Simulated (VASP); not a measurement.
Calculation: PBE GGA, VASP's PBE PAW potentials (set 64) (plane waves; VASP).

The input files of a VASP run:

POSCAR:
```
RuS2
1
    5.7229520000     0.0000000000     0.0000000000
    0.0000000000     5.7229520000     0.0000000000
    0.0000000000     0.0000000000     5.7229520000
Ru S
4 8
Direct
  0.0000000000   0.5000000000   0.5000000000
  0.5000000000   0.5000000000   0.0000000000
  0.5000000000   0.0000000000   0.5000000000
  0.0000000000   0.0000000000   0.0000000000
  0.3882000000   0.1118000000   0.8882000000
  0.6118000000   0.8882000000   0.1118000000
  0.1118000000   0.8882000000   0.3882000000
  0.8882000000   0.1118000000   0.6118000000
  0.8882000000   0.3882000000   0.1118000000
  0.1118000000   0.6118000000   0.8882000000
  0.6118000000   0.6118000000   0.6118000000
  0.3882000000   0.3882000000   0.3882000000
```

KPOINTS:
```
Automatic mesh
0
Gamma
3 3 3
0.5 0.5 0.5
```

### INCAR
```
ALGO=Normal
EDIFF=1E-6
ENCUT=300
GGA=PE
ISIF=2
ISMEAR=0
LASPH=.TRUE.
LCHARG=.FALSE.
LMAXMIX=4
LREAL=.FALSE.
LWAVE=.FALSE.
NELM=100
PREC=Accurate
SIGMA=0.05
SYSTEM=RuS2
```

POTCAR, in this order: Ru_pv S (PBE.64 set). Program: vasp_std.

Output

### OUTCAR
```
 ion  position               nearest neighbor table
   1  0.000  0.500  0.500-   7 2.40   8 2.40  11 2.40  12 2.40   9 2.40  10 2.40
   2  0.500  0.500  0.000-   5 2.40   6 2.40   9 2.40  10 2.40  11 2.40  12 2.40
   3  0.500  0.000  0.500-   7 2.40   8 2.40  11 2.40  12 2.40   5 2.40   6 2.40
   4  0.000  0.000  0.000-   5 2.40   6 2.40   9 2.40  10 2.40   7 2.40   8 2.40
   5  0.388  0.112  0.888-   6 2.22   4 2.40   2 2.40   3 2.40
   6  0.612  0.888  0.112-   5 2.22   4 2.40   2 2.40   3 2.40
   7  0.112  0.888  0.388-   8 2.22   3 2.40   1 2.40   4 2.40
   8  0.888  0.112  0.612-   7 2.22   3 2.40   1 2.40   4 2.40
   9  0.888  0.388  0.112-  10 2.22   4 2.40   2 2.40   1 2.40
  10  0.112  0.612  0.888-   9 2.22   4 2.40   2 2.40   1 2.40
  11  0.612  0.612  0.612-  12 2.22   3 2.40   1 2.40   2 2.40
  12  0.388  0.388  0.388-  11 2.22   3 2.40   1 2.40   2 2.40
  LATTYP: Found a simple cubic cell.
 ALAT       =     5.7229520000
 Subroutine PRICEL returns:
 Original cell was already a primitive cell.
 Subroutine GETGRP returns: Found 24 space group operations
The static configuration has the point symmetry S_6 .
 The point group associated with its full space group is T_h .
The dynamic configuration has the point symmetry S_6 .
 Subroutine INISYM returns: Found 24 space group operations
 Subroutine IBZKPT returns following result:
 Found      4 irreducible k-points:

...
```

### OSZICAR
```
       N       E                     dE             d eps       ncg     rms          rms(c)
DAV:   1     0.700342966713E+03    0.70034E+03   -0.42582E+04   608   0.107E+03
DAV:   2    -0.247041733033E+02   -0.72505E+03   -0.69741E+03   574   0.334E+02
DAV:   3    -0.765286880498E+02   -0.51825E+02   -0.50923E+02   602   0.810E+01
DAV:   4    -0.782138009833E+02   -0.16851E+01   -0.16722E+01   640   0.138E+01
DAV:   5    -0.782475890742E+02   -0.33788E-01   -0.33757E-01   598   0.197E+00    0.347E+01
DAV:   6    -0.772567772990E+02    0.99081E+00   -0.15321E+01   588   0.190E+01    0.152E+01
DAV:   7    -0.766993260809E+02    0.55745E+00   -0.72967E+00   576   0.141E+01    0.126E+01
DAV:   8    -0.764045252343E+02    0.29480E+00   -0.12199E+00   546   0.597E+00    0.963E-01
DAV:   9    -0.763987057766E+02    0.58195E-02   -0.10818E-01   632   0.119E+00    0.431E-01
DAV:  10    -0.763988438591E+02   -0.13808E-03   -0.85153E-03   570   0.433E-01    0.210E-01
DAV:  11    -0.763989088870E+02   -0.65028E-04   -0.14192E-03   640   0.167E-01    0.730E-02
DAV:  12    -0.763989498906E+02   -0.41004E-04   -0.23516E-04   562   0.727E-02    0.529E-02
DAV:  13    -0.763989470885E+02    0.28021E-05   -0.24602E-05   600   0.281E-02    0.202E-02
DAV:  14    -0.763989464629E+02    0.62560E-06   -0.31565E-06   458   0.794E-03
   1 F= -.76398946E+02 E0= -.76398946E+02  d E =-.633266E-15
```

### OUTCAR
```
------------------------ aborting loop because EDIFF is reached ----------------------------------------
  FORCE on cell =-STRESS in cart. coord.  units (eV):
  Direction    XX          YY          ZZ          XY          YZ          ZX
  --------------------------------------------------------------------------------------
  Total       -8.0908060     -8.0908060     -8.0908060      0.0000000     -0.0000000     -0.0000000
  in kB      -69.1579421    -69.1579421    -69.1579421      0.0000000     -0.0000000     -0.0000000
  external PRESSURE =     -69.1579421 kB  Pullay stress =       0.0000000 kB
  volume of cell :      187.44
      direct lattice vectors                 reciprocal lattice vectors
     5.722952000  0.000000000  0.000000000     0.174734997  0.000000000  0.000000000
     0.000000000  5.722952000  0.000000000     0.000000000  0.174734997  0.000000000
     0.000000000  0.000000000  5.722952000     0.000000000  0.000000000  0.174734997
 POSITION                                       TOTAL-FORCE (eV/Angst)
 -----------------------------------------------------------------------------------
      0.00000      2.86148      2.86148        -0.000000      0.000000     -0.000000
      2.86148      2.86148      0.00000        -0.000000      0.000000     -0.000000
      2.86148      0.00000      2.86148        -0.000000      0.000000     -0.000000
      0.00000      0.00000      0.00000        -0.000000      0.000000     -0.000000
      2.22165      0.63983      5.08313        -0.111048      0.111048     -0.111048
      3.50130      5.08313      0.63983         0.111048     -0.111048      0.111048
      0.63983      5.08313      2.22165         0.111048     -0.111048     -0.111048
      5.08313      0.63983      3.50130        -0.111048      0.111048      0.111048
      5.08313      2.22165      0.63983        -0.111048     -0.111048      0.111048
      0.63983      3.50130      5.08313         0.111048      0.111048     -0.111048
      3.50130      3.50130      3.50130         0.111048      0.111048      0.111048
      2.22165      2.22165      2.22165        -0.111048     -0.111048     -0.111048
 -----------------------------------------------------------------------------------
    total drift:                               -0.000000     -0.000000     -0.000000
  FREE ENERGIE OF THE ION-ELECTRON SYSTEM (eV)
  ---------------------------------------------------
  free  energy   TOTEN  =       -76.3989464629 eV

  energy  without entropy=      -76.3989464629  energy(sigma->0) =      -76.39894646
```
(Selected blocks of OUTCAR.)

At this cut-off the stress carries a Pulay error, which pulls relaxed volumes low.

The structure is a computed database's RuS2 entry (pyrite type) with its cell rescaled; how it stands against other phases isn't given here. The cell was not relaxed at this level: it is stretched, and the large negative pressure comes mainly from that.
